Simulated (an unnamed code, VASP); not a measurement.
# Te (linear Te chain) in two plane-wave programs

Wanted: the spread between two codes on one cell, functional and k mesh. The structure shown is the end of the unnamed-code relaxation below.

Calculated with the unnamed code; plane waves, with VASP 6.6.1 beside it; PBEsol.

## Step 1: The structure

The cell holds 1 atom: 1 Te. Cell: a = 7.500 Å, b = 7.500 Å, c = 2.724 Å, α = 90.0°, β = 90.0°, γ = 90.0°. Vacuum lies along a and b. The structure's axis is c.

## Step 2: unnamed code: relaxation, PBEsol

The unnamed code runs on its default PAW (the set named soft_2) files.

This run makes the geometry at which the two programs are then compared.

File input.yaml:

```yaml
crystal:
  lattice:
    - [7.5, 0.0, 0.0]
    - [0.0, 7.5, 0.0]
    - [0.0, 0.0, 2.5668]
  atoms:
    - { symbol: Te, position: [0.5, 0.5, 0.0], spin: 0.3 }
magnetization:
  spin_polarized: true
kpoints:
  mp_grid: { grid: [1, 1, 32] }
scf:
  occupations: { method: fermi_dirac, width: 0.05 }
hamiltonian:
  xc: pbesol
relax:
  cell: { fix: [a, b, alpha, beta, gamma] }
  max_steps: 60
```

Run with:

```
dft run input.yaml --threads 4 --pin off --max-ram 8192MiB --backend cpu --events-out ev --progress --plain --runs-dir out
```

Numbers of over 12 decimals in the logs are rounded to 6 here.

Log:

```text
Engine: dft, x86_64-unknown-linux-gnu
Pseudopotentials: kind: paw
Pseudopotential: Te, paw, valence charge 16, recommended cutoff 420 eV (normal), Te.paw
Functional definition: PBEsol
  exchange = pbesol_x
  correlation = pbesol_c
Crystal: 1 atoms, lattice volume = 144.383 Å³
Basis set: ecut = 420 eV, 2849 PW (Γ), exchange–correlation on 108×108×36 points (8 copies of the dense FFT grid, shifted against one another)
Bands: 13, of which v1, the nominal top of the filled ones, is band 8 counted from 1 (7 counted from 0)
Symmetry: 16 space group operations
Space group: P4/mmm (ITA 123), of the structure as read, at distance tolerance 5.2e-5 Å
Magnetic group: BNS 123.339 (UNI 999), of the structure as read, at distance tolerance 5.2e-5 Å
k-points: 17 of 32
Non-local potential: Te, projectors of the file, l = 0: 2, l = 1: 2, l = 2: 2, l = 3: 2
PAW form: soft (Blöchl's): semilocal exchange-correlation on the pseudo side does not see the compensation charge
PAW frozen core: Te, regenerated for the run's functional, and the local potential with it (the file was generated under x = pbe(κ = 0.804, μ = 0.219515), c = pbe(β = 0.066725))
PAW one-centre angular grid: Te, 590 points (default); XC on 64 Gauss nodes
Initial density: superposition of atomic densities (neutral atoms: chi_scale 0, normalization atom)
Starting moments: Σ|m| = 0.3 μB on 1 of 1 site
Initial wavefunctions: pseudopotential atomic-orbital guess
Functional: x = pbesol(κ = 0.804, μ = 0.123457), c = pbesol(β = 0.046)
iter 1 solved again at ethr=1.72e-4 eV; its pass at ethr=3.10e-3 eV (dr2=2.75e-2 eV) is discarded
SCF iter   1: F=—  HF=-6900.539883 eV  |F-HF|=—  |Δ(HF+E_count)|=         —  Δρ=7.26e-3 (↑7.26e-3 ↓6.45e-3)  dr2=3.06e-2  dr2_m=5.83e-2  M=0.039 μB ∫|m|=0.039 μB  β_m=0.30  ethr=1.72e-4  ⟨swp⟩=1.3  Hψ=3736  notcnv=0
preconditioner: auto → Resta (q_TF=auto, 1.891 Å⁻¹)  ε∞=1.5  [insulator: Δε(μ)=0.307 eV  Ē_g=9.636 eV  σ=0.050 eV  W_gap=0.59  n_scr=20 (ndim 8)  ℏωp=6.9 eV  f_vac=0.655  D(μ)=0.84/eV (n_scr^D=4)  ε∞_Penn≈1.5  vacuum switching on, ρ_ref=6.7e-3 e/Å³]
spin=Collinear: Resta preconditioning applied to the charge; magnetization (m = ρ↑ − ρ↓) channel mixes plain (no charge-response kernel on spin).
SCF iter   2: F=—  HF=-6900.538332 eV  |F-HF|=—  |Δ(HF+E_count)|=   1.55e-3  Δρ=5.11e-3 (↑5.11e-3 ↓4.55e-3)  dr2=1.39e-2  dr2_m=2.91e-2  M=0.032 μB ∫|m|=0.032 μB  β_m=0.30  ethr=1.72e-4  ⟨swp⟩=1.8  Hψ=510  notcnv=0
SCF iter   3: F=—  HF=-6900.536554 eV  |F-HF|=—  |Δ(HF+E_count)|=   1.78e-3  Δρ=3.35e-3 (↑3.35e-3 ↓3.29e-3)  dr2=4.02e-4  dr2_m=1.45e-2  M=0.027 μB ∫|m|=0.027 μB  β_m=0.30  ethr=8.68e-5  ⟨swp⟩=2.4  Hψ=732  notcnv=0
SCF iter   4: F=—  HF=-6900.537797 eV  |F-HF|=—  |Δ(HF+E_count)|=   1.24e-3  Δρ=2.37e-3 (↑2.37e-3 ↓2.32e-3)  dr2=1.46e-4  dr2_m=7.26e-3  M=0.022 μB ∫|m|=0.022 μB  β_m=0.30  ethr=2.51e-6  ⟨swp⟩=1.9  Hψ=568  notcnv=0
SCF iter   5: F=—  HF=-6900.538501 eV  |F-HF|=—  |Δ(HF+E_count)|=   7.04e-4  Δρ=1.68e-3 (↑1.64e-3 ↓1.68e-3)  dr2=2.70e-6  dr2_m=3.65e-3  M=0.018 μB ∫|m|=0.018 μB  β_m=0.30  ethr=9.14e-7  ⟨swp⟩=2.5  Hψ=596  notcnv=0
SCF iter   6: F=—  HF=-6900.538860 eV  |F-HF|=—  |Δ(HF+E_count)|=   3.59e-4  Δρ=1.18e-3 (↑1.17e-3 ↓1.18e-3)  dr2=5.67e-7  dr2_m=1.84e-3  M=0.015 μB ∫|m|=0.015 μB  β_m=0.30  ethr=1.69e-8  ⟨swp⟩=2.0  Hψ=651  notcnv=0
SCF iter   7: F=—  HF=-6900.539054 eV  |F-HF|=—  |Δ(HF+E_count)|=   1.94e-4  Δρ=8.39e-4 (↑8.39e-4 ↓8.37e-4)  dr2=6.29e-8  dr2_m=9.29e-4  M=0.012 μB ∫|m|=0.012 μB  β_m=0.30  ethr=3.55e-9  ⟨swp⟩=2.4  Hψ=660  notcnv=0
Mixer restart at iter 7: flushing history
spin-set hold released at iteration 7 (site moments contracting): the magnetisation degrees of freedom join the quasi-Newton model from the next iteration; the mixer history was flushed
SCF iter   8: F=—  HF=-6900.539160 eV  |F-HF|=—  |Δ(HF+E_count)|=   1.06e-4  Δρ=5.98e-4 (↑5.98e-4 ↓5.97e-4)  dr2=2.95e-8  dr2_m=4.72e-4  M=0.010 μB ∫|m|=0.010 μB  β_m=0.65  ethr=3.93e-10  ⟨swp⟩=3.3  Hψ=809  notcnv=0
SCF iter   9: F=—  HF=-6900.539300 eV  |F-HF|=—  |Δ(HF+E_count)|=   1.40e-4  Δρ=4.16e-5 (↑4.16e-5 ↓4.16e-5)  dr2=5.63e-10  dr2_m=2.29e-6  M=0.003 μB ∫|m|=0.003 μB  β_m=0.82  ethr=1.85e-10  ⟨swp⟩=4.0  Hψ=917  notcnv=0
SCF iter  10: F=—  HF=-6900.539322 eV  |F-HF|=—  |Δ(HF+E_count)|=   2.18e-5  Δρ=2.00e-5 (↑2.00e-5 ↓1.99e-5)  dr2=5.10e-11  dr2_m=5.29e-7  M=0.001 μB ∫|m|=0.001 μB  β_m=0.91  ethr=3.52e-12  ⟨swp⟩=4.9  Hψ=1374  notcnv=0
SCF iter  11: F=—  HF=-6900.539324 eV  |F-HF|=—  |Δ(HF+E_count)|=   1.67e-6  Δρ=1.18e-6 (↑1.13e-6 ↓1.18e-6)  dr2=8.59e-11  dr2_m=1.74e-9  M=0.000 μB ∫|m|=0.000 μB  β_m=0.96  ethr=1.00e-12  ⟨swp⟩=4.8  Hψ=1356  notcnv=0
SCF iter  12: F=-6900.539324 eV  HF=-6900.539324 eV  |F-HF|=8.55e-11  |Δ(HF+E_count)|=   6.28e-9  Δρ=1.34e-7 (↑1.30e-7 ↓1.34e-7)  dr2=6.43e-11  dr2_m=9.42e-12  M=0.000 μB ∫|m|=0.000 μB  ethr=1.00e-12  ⟨swp⟩=3.7  Hψ=1156  notcnv=0
[...]
the starting moments were not kept: the SCF closed with an absolute magnetisation of 3.9e-6 μB, where they sum to 0.3 μB in size (1 site). That is at most 0.1 of that sum. Measured as dr2_m measures the in/out step, that magnetisation stands 2.1e-12 eV from none, at or under the dr2_threshold of 1.0e-7 eV: it is no larger than a step whose dr2_m would equal this threshold.
SCF 3 converged in 7 iterations: F = -6900.690572 eV  dr2 = 2.30e-12
relax step   3: F+E_penalty+E_count = -6900.69057163 eV  Δ(F+E_penalty+E_count) = -4.718e-3 eV  max|allowed force component| = 0.000e0 eV/Å  Δτ_max = 0.0000 Å  P = +0.188 GPa  Ω = 152.707 Å³  energy of the carried Pulay correction = -3.674e-4 eV  fix = [a, b, alpha, beta, gamma]  reactions: a +0.155, b +0.155 GPa  (7 SCF iters, dr2 threshold 1.00e-7 eV, accepted)
[...]
relax step   4: F+E_penalty+E_count = -6900.69094824 eV  Δ(F+E_penalty+E_count) = -3.766e-4 eV  max|allowed force component| = 0.000e0 eV/Å  Δτ_max = 0.0000 Å  P = +0.106 GPa  Ω = 153.197 Å³  energy of the carried Pulay correction = -3.882e-4 eV  fix = [a, b, alpha, beta, gamma]  reactions: a +0.155, b +0.155 GPa  (6 SCF iters, dr2 threshold 1.00e-7 eV, accepted)
[...]
relax step   5: F+E_penalty+E_count = -6900.69129797 eV  Δ(F+E_penalty+E_count) = -3.497e-4 eV  max|allowed force component| = 0.000e0 eV/Å  Δτ_max = 0.0000 Å  P = +0.105 GPa  Ω = 153.197 Å³  fix = [a, b, alpha, beta, gamma]  reactions: a +0.154, b +0.154 GPa  stress off target by 6.75e-3 GPa on what of the cell is left free  SCF on the basis re-selected at this cell (its energy is not comparable with the rows above)  (7 SCF iters)
basis re-selected at this cell: Δ(F+E_penalty+E_count) = -3.497e-4 eV, ΔP = -0.001 GPa vs the last step (what re-selecting the basis moved, of the pressure what is left beyond the Pulay correction that the steps carried, after the strain that the cell walked since its last selection, with what the two solves' SCF thresholds leave and, on support functions, any second-order correction that the steps lacked; it is no measure of the basis error at this ecutwfc). The dense FFT grid was sized anew with the basis: this SCF ran on 54×54×20 points, the steps before it on 54×54×18, so part of this shift can come from that change (see relax.cell in the input reference). [rest of the remark cut]
SCF converged after 7 iterations
Magnetization: -0.0000 μB (8.0000 up, 8.0000 down)
Absolute magnetization: 0.0000 μB (∫|ρ↑−ρ↓|, with the PAW one-centre terms)
Spin contamination: 0.0000 ħ² per cell (⟨S²⟩ above its minimum at these occupations)
Per-site moments (μB) at R_I (Å): [(-6.292512778122309e-8, 1.123448)]
Free energy (F): -6900.691298 eV
Harris-Foulkes:  -6900.691298 eV  (|F-HF|=9.09e-13)
Internal energy: -6900.683196 eV  (E = F + TS)
E sigma→0 (E₀):  -6900.687247 eV
Entropy (-TS):   -0.008102 eV (-8.102 meV/atom)
Fermi energy:    -2.176945 eV
--- Per-component energies (eV) ---
  E_band       = -431.453843
  E_kinetic    = 180.159498
  E_local      = -3192.630839  (includes V_loc(G=0)·N_el)
  E_nonlocal   = -307.815316
  E_hartree    = 1685.779922
  E_xc         = -122.259239
  E_vxc        = -102.593521  (∫ρ·V_xc dr)
  E_paw        = -4584.636976  (= ΣΔE_a)
  E_vpaw       = -380.133314  (= ΣTr[D̂ρ^β])
  E_aug_tail   = -0.000203  (compensation charges beyond the density's cutoff)
  E_ewald      = -559.654857
  E_core_change = 0.374815  (= ΣΔE_core)
  E_smearing   = -0.008102  (= −TS)
  E_closure    = -0.000000  (closes the sum)
  Σ components = -6900.691298   (vs F -6900.691298, Δ=0.00e0)
--- Forces (eV/Å), atoms counted from 1 ---
  atom   1  Te     0.00000000     0.00000000     0.00000000
  max |Σ_I F_I| component: 4.42e-29 eV/Å
--- Stress (GPa, compression-positive) ---
        0.154026       0.000000       0.000000
        0.000000       0.154026       0.000000
        0.000000       0.000000       0.006751
  P = ⅓ Tr σ = 0.1049 GPa (1.049 kbar)
--- Relaxed structure (4 steps of the walk, 4 accepted, 1 SCFs on fresh bases) ---
  F+E_penalty+E_count = -6900.69129797 eV   max|allowed force component| = 0.000e0 eV/Å   (the final SCF, on the basis selected at the relaxed cell)
  cell:  # Å, volume = 153.1974 Å³
    - [7.5, 0.0, 0.0]
    - [0.0, 7.5, 0.0]
    - [0.0, 0.0, 2.723510]
  atoms:
    - { symbol: Te, position: [0.5, 0.5, 0.0] }
```

The job ended after 21 s (4 threads of Intel Xeon Platinum 8488C (Sapphire Rapids), overloaded host).

The column dr2 measures how far the density is from self-consistency, as an energy; F and HF (Harris–Foulkes) agree once it is small.

## Step 3: VASP: single point, PBEsol

The same cell, functional, mesh and smearing now go to VASP, with its own data sets.

Lines of VASP's logs that name or quote its potential files are left out.

File INCAR:

```
SYSTEM = Te
PREC = Accurate
ENCUT = 500
EDIFF = 1E-06
NELM = 200
ISMEAR = -1
SIGMA = 0.05
LREAL = .FALSE.
ALGO = Normal
GGA = PS
NBANDS = 9
ISPIN = 2
MAGMOM = -0
LORBIT = 11
LWAVE = .FALSE.
LCHARG = .FALSE.
ISIF = 2
LASPH = .TRUE.
GGA_COMPAT = .FALSE.
```

File POSCAR:

```
Te
1.0
    7.5000000000      0.0000000000      0.0000000000
    0.0000000000      7.5000000000      0.0000000000
    0.0000000000      0.0000000000      2.7235099924
Te
1
Direct
    0.5000000000      0.5000000000      0.0000000000
```

File KPOINTS:

```
Automatic mesh
0
Gamma
1 1 32
0 0 0
```

PAW data sets: Te (PBE family, release 64).

Run with:

```
mpirun -np 1 vasp_std
```

Log:

```text
[banner, memory and clock lines left out]
running    1 mpi-ranks, on    1 nodes
 distrk:  each k-point on    1 cores,    1 groups
 distr:  one band on    1 cores,    1 groups

 POSCAR found type information on POSCAR Te
 POSCAR found :  1 types and       1 ions
|                                                                             |
|               ----> ADVICE to this user running VASP <----                  |
|                                                                             |
|     You enforced a specific xc type in the INCAR file but a different       |
|     [... a line on the potential file left out ...]
|     I HOPE YOU KNOW WHAT YOU ARE DOING!                                     |
|                                                                             |

 LDA part: xc-table for (Slater+PW92), standard interpolation
 POSCAR, INCAR and KPOINTS ok, starting setup
 FFT: planning ... GRIDC
 FFT: planning ... GRID_SOFT
 FFT: planning ... GRID
 WAVECAR not read
 entering main loop
       N       E                     dE             d eps       ncg     rms          rms(c)
DAV:   1     0.276039411761E+02    0.27604E+02   -0.18738E+03   612   0.416E+02
DAV:   2    -0.855694915748E+00   -0.28460E+02   -0.24299E+02   798   0.622E+01
DAV:   3    -0.267532108120E+01   -0.18196E+01   -0.18105E+01   777   0.210E+01
DAV:   4    -0.270741777344E+01   -0.32097E-01   -0.32087E-01   813   0.340E+00
DAV:   5    -0.270822003157E+01   -0.80226E-03   -0.80225E-03   779   0.440E-01    0.537E+00
DAV:   6    -0.270791465563E+01    0.30538E-03   -0.45826E-04   702   0.128E-01    0.325E+00
DAV:   7    -0.270736721977E+01    0.54744E-03   -0.84620E-04   632   0.165E-01    0.506E-02
DAV:   8    -0.270731453067E+01    0.52689E-04   -0.41953E-05   680   0.356E-02    0.428E-02
DAV:   9    -0.270727681286E+01    0.37718E-04   -0.38140E-05   627   0.291E-02    0.150E-02
DAV:  10    -0.270735163458E+01   -0.74822E-04   -0.30183E-05   621   0.250E-02    0.907E-03
DAV:  11    -0.270742868212E+01   -0.77048E-04   -0.86600E-06   622   0.198E-02    0.970E-03
DAV:  12    -0.270744209783E+01   -0.13416E-04   -0.84247E-07   663   0.543E-03    0.352E-03
DAV:  13    -0.270744762147E+01   -0.55236E-05   -0.27634E-07   628   0.317E-03    0.225E-03
DAV:  14    -0.270745135436E+01   -0.37329E-05   -0.24513E-07   628   0.260E-03    0.661E-04
DAV:  15    -0.270745222761E+01   -0.87325E-06   -0.21618E-08   630   0.754E-04
   1 F= -.27074522E+01 E0= -.27034501E+01  d E =-.800430E-02  mag=    -0.0000
```

Parts of OUTCAR (step 3):

```text
ion  position               nearest neighbor table
   1  0.500  0.500  0.000-

  LATTYP: Found a simple tetragonal cell.
 ALAT       =     7.5000000000
 C/A-ratio  =     0.3631346657

 Subroutine GETGRP returns: Found 16 space group operations
 (whereof 16 operations were pure point group operations)

The static configuration has the point symmetry D_4h.

 Found     17 irreducible k-points:

   k-points           NKPTS =     17   k-points in BZ     NKDIM =     17   number of bands    NBANDS=      9

   dimension x,y,z NGX =    56 NGY =   56 NGZ =   20
   dimension x,y,z NGXF=   112 NGYF=  112 NGZF=   40

   ENCUT  =  500.0 eV  36.75 Ry    6.06 a.u.  13.67 13.67  4.97*2*pi/ulx,y,z

   NELECT =       6.0000    total number of electrons

 k-points in reciprocal lattice and weights: Automatic mesh
   0.00000000  0.00000000  0.00000000       0.031
   0.00000000  0.00000000  0.03125000       0.062
   0.00000000  0.00000000  0.06250000       0.062
   0.00000000  0.00000000  0.09375000       0.062
   0.00000000  0.00000000  0.12500000       0.062
   0.00000000  0.00000000  0.15625000       0.062
   0.00000000  0.00000000  0.18750000       0.062
   0.00000000  0.00000000  0.21875000       0.062
   0.00000000  0.00000000  0.25000000       0.062
[...]
0.00000000  0.00000000  0.46875000       0.062
   0.00000000  0.00000000  0.50000000       0.031

 average (electrostatic) potential at core
       1 -96.9956

 E-fermi :  -2.7961

 spin component 1
 k-point     1 :       0.0000    0.0000    0.0000
  band No.  band energies     occupation
      1     -15.2183      1.00000
      2      -5.3520      1.00000
      3      -5.3520      1.00000
      4       0.7988      0.00000
      5       2.2572      0.00000
      6       3.3062      0.00000
      7       4.1415      0.00000
      8       4.1415      0.00000
    ...

 k-point     2 :       0.0000    0.0000    0.0312
  band No.  band energies     occupation
      1     -15.1983      1.00000
      2      -5.3319      1.00000
      3      -5.3319      1.00000
      4       0.8174      0.00000
      5       2.2764      0.00000
      6       3.3250      0.00000
      7       4.1610      0.00000
      8       4.1610      0.00000
    ...

 k-point     3 :       0.0000    0.0000    0.0625
  band No.  band energies     occupation
      1     -15.1383      1.00000
      2      -5.2720      1.00000
      3      -5.2720      1.00000
      4       0.8728      0.00000
      5       2.3343      0.00000
      6       3.3813      0.00000
      7       3.4838      0.00000
      8       4.2196      0.00000
    ...

 k-point     4 :       0.0000    0.0000    0.0938
  band No.  band energies     occupation
      1     -15.0382      1.00000
      2      -5.1725      1.00000
      3      -5.1725      1.00000
      4       0.9615      0.00000
      5       2.4306      0.00000
      6       2.5829      0.00000
      7       3.4750      0.00000
      8       4.3169      0.00000
    ...

 k-point     5 :       0.0000    0.0000    0.1250
  band No.  band energies     occupation
      1     -14.8980      1.00000
      2      -5.0344      1.00000
      3      -5.0344      1.00000
      4       1.0502      0.00000
      5       1.6298      0.00000
      6       2.5655      0.00000
      7       3.6062      0.00000
      8       4.4524      0.00000
    ...

 k-point     6 :       0.0000    0.0000    0.1562
  band No.  band energies     occupation
      1     -14.7177      1.00000
      2      -4.8589      1.00000
      3      -4.8589      1.00000
      4       0.4810      0.00000
      5       1.3383      0.00000
      6       2.7389      0.00000
      7       3.7747      0.00000
      8       4.6248      0.00000
    ...

  Total        0.1468126      0.1468126      0.0512517      0.0000000     -0.0000000      0.0000000
  in kB        1.5354026      1.5354026      0.5360029      0.0000000     -0.0000000      0.0000000
  external PRESSURE =       1.2022694 kB  Pullay stress =       0.0000000 kB

  energy-cutoff  :      500.00
  volume of cell :      153.20
      direct lattice vectors                 reciprocal lattice vectors
     7.500000000  0.000000000  0.000000000     0.133333333  0.000000000  0.000000000
     0.000000000  7.500000000  0.000000000     0.000000000  0.133333333  0.000000000
     0.000000000  0.000000000  2.723509992     0.000000000  0.000000000  0.367173244

 POSITION                                       TOTAL-FORCE (eV/Angst)
 -----------------------------------------------------------------------------------
      3.75000      3.75000      0.00000         0.000000      0.000000      0.000000
 -----------------------------------------------------------------------------------
    total drift:                               -0.000000     -0.000000      0.000000

  FREE ENERGIE OF THE ION-ELECTRON SYSTEM (eV)
  ---------------------------------------------------
  free  energy   TOTEN  =        -2.7074522276 eV

  energy  without entropy=       -2.6994479269  energy(sigma->0) =       -2.70345008

 total charge
# of ion       s       p       d       tot
------------------------------------------
    1        1.414   1.860   0.040   3.315

 magnetization (x)
# of ion       s       p       d       tot
------------------------------------------
    1        0.000   0.000   0.000   0.000

[... 4 further parts left out ...]
```

## Step 4: Comparison

Known differences besides the potentials themselves: the data sets hold 16 valence electrons in the unnamed code (on its default PAW (the set named soft_2) files) and 6 in VASP; the cutoff is 420 eV in the unnamed code and 500 eV in VASP; the unnamed code makes its cores anew for this functional, VASP keeps those of its PBE data sets; the unnamed code's pressure holds a Pulay correction, VASP's none. Total energies have different zeros and are not compared.

The two programs side by side:

| quantity | unnamed code | VASP | difference |
| --- | --- | --- | --- |
| pressure (GPa) | 0.10 | 0.12 | -0.02 |

## Step 5: Summary of results

```
difference in pressure (single point, PBEsol) : -0.015 GPa
```

The difference in pressure is -0.015 GPa (single point, PBEsol), within the 1 GPa picked in this series as the mark of a large difference. The data sets hold unlike numbers of valence electrons (16 in the unnamed code and 6 in VASP), so part of the differences may come from the potentials. How closely two codes agree says nothing of how well the functional describes the real material.

[Lines on the potential files, build, host, timing and source positions are cut from VASP's logs without a mark.]

[Logs are printed without paths, hosts, clocks, repeated set-up lines and the standing remarks that a program may print on its own settings, such as how far it seeks lower states.]

[Hosts, paths, dates, database ids (printed as entryN), source tags and the programs' standing remarks are cut or masked in the printed files.]

[VASP runs that did not converge can be left out without a line of their own.]
